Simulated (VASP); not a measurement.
A run of VASP 6.6.1 is set up as follows.

File INCAR:

```
PREC = Accurate ; ENCUT = 520
EDIFF = 1E-7 ; ISMEAR = 0
SIGMA = 0.04 ; LREAL = False
LASPH = True ; NELM = 100
ALGO = Normal ; ISIF = 2
LWAVE = False ; LCHARG = False
LDIPOL = True ; IDIPOL = 3
DIPOL = 0.5 0.5 0.623 ; GGA = PS
IVDW = 12 ; NBANDS = 26
```

KPOINTS

```
Automatic mesh
0
Gamma
  12 12 1
```

POSCAR

```
Hf2CO2
1.0
    3.2057022879      0.0000000000      0.0000000000
   -1.6028511439      2.7762196183      0.0000000000
    0.0000000000      0.0000000000     25.9800000000
O Hf C
2 2 1
Direct
    0.6666666667      0.3333333333      0.5344229875
    0.3333333333      0.6666666667      0.7123859314
    0.3333333333      0.6666666667      0.5706296593
    0.6666666667      0.3333333333      0.6759794782
    0.0000000000      0.0000000000      0.6232870345
```

Potentials or basis: VASP PAW PBE potentials, release 64 (O, Hf_pv, C).

Command:

```bash
$ cat potpaw_PBE.64/O/POTCAR potpaw_PBE.64/Hf_pv/POTCAR potpaw_PBE.64/C/POTCAR > POTCAR
$ mpirun -np 1 vasp_std > vasp.out
```

Task: What does it give for the band gap on the k mesh?

Result: 0.88 eV, indirect (least direct gap 1.99 eV).

Task: Predict the dispersion energy per atom.

Result: -0.169 eV.

Forces in eV/Å, atoms in the order of the input:
```
O    0.000  0.000  0.089
O    0.000  0.000 -0.170
Hf   0.000  0.000 -0.072
Hf   0.000  0.000  0.135
C    0.000  0.000  0.018
```

Caveat: the PAW data sets were made with another functional, which shifts forces and pressure a little; spin-orbit coupling is left out, which moves the levels of the heavy elements. Expect the measured gap to be larger: semilocal functionals such as PBEsol lack the derivative discontinuity.

Cost: the PBEsol+D3(BJ) single point behind this (5 atoms in its input) took 2.1 min of wall time on one MPI rank of Intel Xeon Platinum 8488C (Sapphire Rapids). The host was shared with other jobs, which can slow a run.
